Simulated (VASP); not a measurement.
The cell holds one ZrS2 (1T layered) monolayer, with vacuum along c. Ionisation potential and electron affinity count from the cell's own band edges, surface states included. HSE06 is taken at the same geometry.

Given:

```
ZrS2
1.0
    3.68457     0.00000     0.00000
   -1.84228     3.19093     0.00000
    0.00000     0.00000    20.90740
S Zr
2 1
Direct
  0.66667   0.33333   0.43065
  0.33333   0.66667   0.56935
  0.00000   0.00000   0.50000
```

Method: PBE GGA, VASP's PBE PAW potentials (set 64) (plane waves; VASP). Numerical set-up: 400 eV cut-off, 12×12×1 Γ-centred mesh, Gaussian smearing of 0.050 eV, potentials S Zr_sv.

Question: Predict its energy to cut it from the bulk, per area, ionisation potential, electron affinity, ionisation potential (HSE06), electron affinity (HSE06), band gap (on the k-mesh), HSE06 gap on the mesh.

Answer: 
| Property | Value |
|---|---|
| energy to cut it from the bulk, per area | 0.5 meV/Å² |
| ionisation potential | 6.45 eV |
| electron affinity | 5.26 eV |
| ionisation potential (HSE06) | 7.08 eV |
| electron affinity (HSE06) | 5.02 eV |
| band gap (on the k-mesh) | 1.19 eV |
| HSE06 gap on the mesh | 2.06 eV |

The cell is a sheet with vacuum, built from ZrS2 (1T layered). Plain PBE lacks the long-range dispersion that holds such layers together, so its energy to cut the sheet from the bulk is far too low and says only that PBE hardly binds the layers.
